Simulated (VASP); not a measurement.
A cell of TaC (rock salt) near equilibrium:

```xyz
2
Lattice="0.0000 2.2393 2.2393 2.2393 0.0000 2.2393 2.2393 2.2393 0.0000" Properties=species:S:1:pos:R:3 pbc="T T T"
Ta     0.0000     0.0000     0.0000
C      2.2393     2.2393     2.2393
```

Calculation: PBE GGA, VASP's PBE PAW potentials (set 64) (plane waves; VASP 6.6.1).

```tsv
run	ΔE (meV/atom)	σxx	σyy	σzz	largest shear component, with its sign (GPa)
as it is	0.0	-0.06	-0.06	-0.06	0.00
after one change	2.5	1.41	1.41	7.20	0.00
```
Stress is in GPa, positive when the cell is compressed.

Task: What was changed between the two runs?
(A) uniaxial strain of +4.0 % along z
(B) biaxial strain of +3.0 % in the yz plane
(C) uniaxial strain of -1.0 % along z

Result: C, uniaxial strain of -1.0 % along z

The compound is TaC in the rock salt structure. The electron count is odd and the run is not spin-polarised, which forces a metal.
